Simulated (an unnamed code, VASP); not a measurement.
## TaV2 (TaV2 in the C11b ordering): VASP beside the unnamed code

Wanted: the spread between two codes on one cell, functional and k mesh. The cell is generated by rule, not measured, and may not be a known phase. The cell is taken from a series of runs on this material, whose earlier steps may have relaxed, scaled, displaced or heated it; both programs get it as it stands.

Program: the unnamed code. Level of theory: plane waves, with VASP 6.6.1 beside it; PBEsol. Results are calculated unless marked as measured.

The structure was built from a prototype and need not be the compound's stable phase.

### Step 1. The structure

It takes space group I4/mmm (No. 139, tetragonal). Conventional cell: a = 3.057 Å, b = 3.057 Å, c = 9.347 Å, α = 90.00°, β = 90.00°, γ = 90.00°. Nearest to Ta lie 10 V at 2.73 to 3.01 Å and 4 Ta at 3.06 Å. Nearest to V lie 8 V at 2.55 to 3.06 Å and 5 Ta at 2.73 to 3.01 Å. Farther neighbours are not listed.

### Step 2. The unnamed code: relaxation of cell and atoms, PBEsol

The unnamed code runs on its default PAW (the set named soft_2) files.

The relaxed volume is the usual yardstick between codes: in a stiff, nearly cubic crystal its relative difference is about their pressure difference at one cell divided by the bulk modulus.

File input.yaml:

```yaml
crystal:
  lattice:
    - [3.0565359671, 0.0, -1.6314e-06]
    - [0.0, 3.0565359671, -1.6314e-06]
    - [1.528270478, 1.528270478, 4.6736582276]
  atoms:
    - { symbol: Ta, position: [0.0, 0.0, 0.0] }
    - { symbol: V, position: [0.6777997217, 0.6777997217, 0.6444005567] }
    - { symbol: V, position: [0.3222002783, 0.3222002783, 0.3555994433] }
kpoints:
  mp_grid: { grid: [10, 10, 10] }
hamiltonian:
  xc: pbesol
scf:
  occupations: { method: methfessel_paxton, width: 0.2 }
output:
  forces: true
  stress: true
  eigenvalues: true
relax:
  adjacent_minimum: "off"
  f_tol: 0.001
  max_steps: 60
  cell: { stress_tol: 0.01 }
```

The run is started by

```bash
dft run input.yaml --threads 4 --pin off --max-ram 8192MiB --backend cpu --events-out ev --progress --plain --runs-dir out
```

Numbers of over 12 decimals in the logs are rounded to 6 here.

Output:

```text
Engine: dft, x86_64-unknown-linux-gnu
Pseudopotentials: kind: paw
Pseudopotential: Ta, paw, valence charge 13, recommended cutoff 420 eV (normal), Ta.paw
Pseudopotential: V, paw, valence charge 13, recommended cutoff 420 eV (normal), V.paw
Functional definition: PBEsol
  exchange = pbesol_x
  correlation = pbesol_c
Crystal: 3 atoms, lattice volume = 43.663 Å³
Basis set: ecut = 420 eV, 875 PW (Γ), exchange–correlation on 48×48×72 points (8 copies of the dense FFT grid, shifted against one another)
Bands: 24, of which v1, the nominal top of the filled ones, is band 20 counted from 1 (19 counted from 0)
Symmetry: 16 space group operations
Space group: I4/mmm (ITA 139), of the structure as read, at distance tolerance 3.5e-5 Å
k-points: 102 of 1000
Non-local potential: Ta, projectors of the file, l = 0: 3, l = 1: 2, l = 2: 2, l = 3: 1
Non-local potential: V, projectors of the file, l = 0: 3, l = 1: 2, l = 2: 3, l = 3: 1
PAW form: soft (Blöchl's): semilocal exchange-correlation on the pseudo side does not see the compensation charge
PAW frozen core: Ta, regenerated for the run's functional, and the local potential with it (the file was generated under x = pbe(κ = 0.804, μ = 0.219515), c = pbe(β = 0.066725))
PAW frozen core: V, regenerated for the run's functional, and the local potential with it (the file was generated under x = pbe(κ = 0.804, μ = 0.219515), c = pbe(β = 0.066725))
PAW one-centre angular grid: Ta, 590 points (default); XC on 64 Gauss nodes
PAW one-centre angular grid: V, 590 points (default); XC on 64 Gauss nodes
Initial density: superposition of atomic densities (neutral atoms: chi_scale 0, normalization atom), corrected by the library's trained network
Initial wavefunctions: pseudopotential atomic-orbital guess
Functional: x = pbesol(κ = 0.804, μ = 0.123457), c = pbesol(β = 0.046)
SCF iter   1: F=—  HF=-15577.027933 eV  |F-HF|=—  |Δ(HF+E_count)|=         —  Δρ=7.29e-3  dr2=7.80e-2  ethr=1.77e-3  ⟨swp⟩=4.2  Hψ=9269  notcnv=0
preconditioner: auto → Kerker (q_TF=auto, 2.677 Å⁻¹)  [metal: Δε(μ)=0.017 eV  Ē_g=3.521 eV  σ=0.200 eV  W_gap=0.07  n_scr=10 (ndim 8)  ℏωp=21.8 eV  f_vac=0.000  D(μ)=3.90/eV (n_scr^D=48)]
SCF iter   2: F=—  HF=-15577.020168 eV  |F-HF|=—  |Δ(HF+E_count)|=   7.77e-3  S|Δr|=    0.00e0  Δρ=3.92e-3  dr2=2.12e-2  ethr=2.00e-4  ⟨swp⟩=1.0  Hψ=3264  notcnv=0
SCF iter   3: F=—  HF=-15577.016413 eV  |F-HF|=—  |Δ(HF+E_count)|=   3.76e-3  S|Δr|=    0.00e0  Δρ=6.37e-4  dr2=2.94e-4  ethr=5.44e-5  ⟨swp⟩=2.0  Hψ=3056  notcnv=0
SCF iter   4: F=—  HF=-15577.016315 eV  |F-HF|=—  |Δ(HF+E_count)|=   9.78e-5  S|Δr|=    0.00e0  Δρ=1.89e-4  dr2=1.87e-5  ethr=7.54e-7  ⟨swp⟩=2.0  Hψ=3180  notcnv=0
SCF iter   5: F=—  HF=-15577.016313 eV  |F-HF|=—  |Δ(HF+E_count)|=   2.46e-6  S|Δr|=    0.00e0  Δρ=6.58e-5  dr2=1.91e-6  ethr=4.80e-8  ⟨swp⟩=2.3  Hψ=3747  notcnv=0
SCF iter   6: F=-15577.016312 eV  HF=-15577.016312 eV  |F-HF|=4.47e-8  |Δ(HF+E_count)|=   3.17e-7  S|Δr|=    0.00e0  Δρ=1.17e-5  dr2=6.19e-8  ethr=2.56e-10  ⟨swp⟩=3.3  Hψ=9801  notcnv=0
SCF 1 converged in 6 iterations: F = -15577.016312 eV  dr2 = 6.19e-8
  greatest PAW one-centre occupation: 1.000 electrons in one spin orbital (limit 2), on the Ta atom at site 0 (counted from 0), in its partial waves of l = 0
relax step   1: F+E_penalty+E_count = -15577.01631233 eV  Δ(F+E_penalty+E_count) = +0.000e0 eV  max|allowed force component| = 1.663e-2 eV/Å  Δτ_max = 0.0000 Å  P = -0.033 GPa  Ω = 43.663 Å³  (6 SCF iters, dr2 threshold 1.00e-7 eV, accepted)
[...]
relax step   3: F+E_penalty+E_count = -15577.01634027 eV  Δ(F+E_penalty+E_count) = -8.858e-6 eV  max|allowed force component| = 1.771e-4 eV/Å  Δτ_max = 0.0004 Å  P = +0.028 GPa  Ω = 43.650 Å³  energy of the carried Pulay correction = +5.282e-6 eV  (5 SCF iters, dr2 threshold 5.53e-9 eV, accepted)
[...]
relax step   4: F+E_penalty+E_count = -15577.01633755 eV  Δ(F+E_penalty+E_count) = +2.720e-6 eV  max|allowed force component| = 2.823e-4 eV/Å  Δτ_max = 0.0000 Å  P = -0.008 GPa  Ω = 43.658 Å³  energy of the carried Pulay correction = +2.092e-6 eV  (3 SCF iters, dr2 threshold 2.05e-9 eV, accepted)
[...]
relax step   5: F+E_penalty+E_count = -15577.01633833 eV  Δ(F+E_penalty+E_count) = -7.787e-7 eV  max|allowed force component| = 3.515e-5 eV/Å  Δτ_max = 0.0000 Å  P = +0.000 GPa  Ω = 43.656 Å³  energy of the carried Pulay correction = +2.805e-6 eV  (4 SCF iters, dr2 threshold 3.02e-10 eV, accepted)
[...]
relax step   6: F+E_penalty+E_count = -15577.01633734 eV  Δ(F+E_penalty+E_count) = +9.883e-7 eV  max|allowed force component| = 3.582e-5 eV/Å  Δτ_max = 0.0000 Å  P = -0.000 GPa  Ω = 43.656 Å³  stress off target by 4.77e-4 GPa  SCF on the basis re-selected at this cell (its energy is not comparable with the rows above)  (4 SCF iters)
basis re-selected at this cell: Δ(F+E_penalty+E_count) = +9.883e-7 eV, ΔP = -0.000 GPa vs the last step (what re-selecting the basis moved, of the pressure what is left beyond the Pulay correction that the steps carried, after the strain that the cell walked since its last selection, with what the two solves' SCF thresholds leave and, on support functions, any second-order correction that the steps lacked; it is no m [...]
SCF converged after 4 iterations
Stability not checked: this state was not tested for a lower state beside it, because cold or Methfessel-Paxton smearing, or corrected tetrahedra, fill the levels in a way that the test cannot read (fill_not_monotonic; see scf.lower_state_search)
Free energy (F): -15577.016337 eV
Harris-Foulkes:  -15577.016337 eV  (|F-HF|=1.09e-11)
Internal energy: -15577.021610 eV  (E = F + TS)
E sigma→0 (E₀):  -15577.017656 eV
Entropy (-TS):   0.005273 eV (1.758 meV/atom)
Fermi energy:    17.883138 eV
--- Per-component energies (eV) ---
  E_band       = -365.069940
  E_kinetic    = 1041.370170
  E_local      = -2348.557020  (includes V_loc(G=0)·N_el)
  E_nonlocal   = -69.640981
  E_hartree    = 1028.604965
  E_xc         = -476.804749
  E_vxc        = -534.679835  (∫ρ·V_xc dr)
  E_paw        = -10445.928702  (= ΣΔE_a)
  E_vpaw       = -510.772844  (= ΣTr[D̂ρ^β])
  E_aug_tail   = 0.000639  (compensation charges beyond the density's cutoff)
  E_ewald      = -4306.578938
  E_core_change = 0.513005  (= ΣΔE_core)
  E_smearing   = 0.005273  (= −TS)
  E_closure    = -0.000000  (closes the sum)
  Σ components = -15577.016337   (vs F -15577.016337, Δ=0.00e0)
--- Forces (eV/Å), atoms counted from 1 ---
  atom   1  Ta     0.00000000     0.00000000     0.00000000
  atom   2  V     -0.00000000    -0.00000000    -0.00003582
  atom   3  V      0.00000000     0.00000000     0.00003582
  max |Σ_I F_I| component: 8.67e-19 eV/Å
--- Stress (GPa, compression-positive) ---
       -0.000269       0.000000       0.000000
        0.000000      -0.000269       0.000000
        0.000000       0.000000       0.000477
  P = ⅓ Tr σ = -0.0000 GPa (-0.000 kbar)
--- Band table (eV; the first three rows and the last of 102) ---
  k-point 0: bands = [... 16 lower, 15.8415, 18.3173, 18.3413, 18.3413, 19.5652, 19.5652, 20.5734, 20.6240]
  k-point 1: bands = [... 16 lower, 16.1498, 18.3350, 18.3350, 18.3427, 19.3500, 19.3500, 20.4837, 20.6306]
  k-point 2: bands = [... 16 lower, 16.7075, 18.3196, 18.3196, 18.4143, 19.0021, 19.0021, 20.2239, 20.5892]
  k-point 101: bands = [... 16 lower, 16.7088, 17.0306, 17.1081, 18.4912, 19.0308, 20.2400, 20.5627, 20.5853]
--- Relaxed structure (5 steps of the walk, 5 accepted, 1 SCFs on fresh bases) ---
  F+E_penalty+E_count = -15577.01633734 eV   max|allowed force component| = 3.582e-5 eV/Å   (the final SCF, on the basis selected at the relaxed cell)
  cell:  # Å, volume = 43.6564 Å³
    - [3.056291, -4.3532481959461503e-13, -1.631244636248832e-6]
    - [-4.3532481959460953e-13, 3.056291, -1.6312446362488217e-6]
    - [1.528148, 1.528148, 4.673672]
  atoms:
    - { symbol: Ta, position: [0, 0, 0] }
    - { symbol: V, position: [0.677945, 0.677945, 0.644110] }
    - { symbol: V, position: [0.322055, 0.322055, 0.355890] }
```

Elapsed: 6.6 s, on 4 threads of Intel Xeon Platinum 8375C at 2.90GHz (Ice Lake), shared host; peak memory 0.5 GiB.

[end of part 1 of 2]

[Lines on the potential files, build, host, timing and source positions are cut from VASP's logs without a mark.]

[Logs are printed without paths, hosts, clocks, repeated set-up lines and the standing remarks that a program may print on its own settings, such as how far it seeks lower states.]

[Hosts, paths, dates, database ids (printed as entryN), source tags and the programs' standing remarks are cut or masked in the printed files.]

[VASP runs that did not converge can be left out without a line of their own.]
